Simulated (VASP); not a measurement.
A 63-atom supercell of BN (zinc blende) holds Si on the B site with a neighbouring N vacancy in charge state -1. It is relaxed twice, with the total moment held at 1 and at 3 μB. All values below come from PBE GGA, VASP's PBE PAW potentials (set 64) (plane waves; VASP 6.6.1). Settings: PREC = Normal, LREAL = Auto, ISYM = 0, NELECT = 253.0, EDIFF = 1E-5, 400 eV cut-off, 1×1×1 Γ-centred mesh, Gaussian smearing of 0.050 eV, potentials B N Si.

The cell is charged, with a uniform compensating background. The supercell is sampled at Γ alone, which is coarse: total energies, pressure and levels can be off, energies of defects by several tenths of an eV.

Which spin state lies lower, and by how much?

The state with 1 μB lies lower, by 1.41 eV.

The cell is a supercell with a defect, built from BN (zinc blende).
